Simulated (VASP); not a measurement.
Method: LDA (Ceperley-Alder, Perdew-Zunger), VASP's LDA PAW potentials (set 64) (plane waves; VASP 6.6.1).

A VASP calculation is set up with these files.

POSCAR:
```
AlB2
1.0
  1.4376924042  -2.4901556785   0.0000000000
  1.4376924042   2.4901556785   0.0000000000
  0.0000000000   0.0000000000   3.0617028214
Al B
1 2
Cart
  0.0000000000   0.0000000000   0.0000000000
  1.4376924042   0.8300535529   1.5308514107
  1.4376924042  -0.8300535529   1.5308514107
```

**KPOINTS**
```
kpoints
0
G
12 12 10
0 0 0
```

**INCAR**
```
! general
SYSTEM  = AlB2
PREC    = Accurate
ENCUT   = 620   ! plane-wave cut-off (eV)
LREAL   = F
LASPH   = T   ! aspherical one-centre terms

! electronic loop
EDIFF   = 1E-6
NELM    = 100
ALGO    = Normal   ! blocked Davidson

! smearing
ISMEAR  = 1   ! Methfessel-Paxton
SIGMA   = 0.1   ! width (eV)

! ions
IBRION  = 2   ! conjugate gradients
NSW     = 40
ISIF    = 3   ! ions, shape and volume
EDIFFG  = -0.02
PSTRESS = 450   ! kbar

! output
LWAVE   = F
LCHARG  = F
```

POTCAR, in this order: Al B (LDA.64 set). Program: vasp_std.

Energy and stress use the plane-wave basis of the starting cell.

Question: Predict the energy per atom (σ→0), volume per atom, band gap (on the k-mesh).

Answer: 
```yaml
energy per atom (σ→0): -6.295 eV/atom
band gap (on the k-mesh): none (metal, semimetal or under 0.01 eV)
volume_per_atom: 6.99 Å³/atom
```

**OSZICAR**
```
...
DAV:   5    -0.188812272811E+02    0.30070E-06   -0.13440E-06  1904   0.859E-03
   4 F= -.12995863E+02 E0= -.12995929E+02  d E =-.897616E-03
       N       E                     dE             d eps       ncg     rms          rms(c)
DAV:   1    -0.188853257333E+02   -0.40982E-02   -0.55575E-03  2480   0.671E-01    0.472E-02
DAV:   2    -0.188852275785E+02    0.98155E-04   -0.22403E-04  2208   0.115E-01    0.238E-02
DAV:   3    -0.188852070924E+02    0.20486E-04   -0.94012E-05  2264   0.650E-02    0.623E-03
DAV:   4    -0.188852066342E+02    0.45827E-06   -0.23466E-06  1776   0.143E-02
   5 F= -.12996192E+02 E0= -.12996302E+02  d E =-.122708E-02
```

The compound is AlB2 in the AlB2 type structure. This run relaxes it under an external pressure of 45 GPa. The F and E0 in the OSZICAR therefore include the pressure–volume term (they are enthalpies), while the energy per atom given above leaves it out. Symmetry was kept, so distortions that lower it aren't found. The electron count is odd and the run is not spin-polarised, which forces a metal.
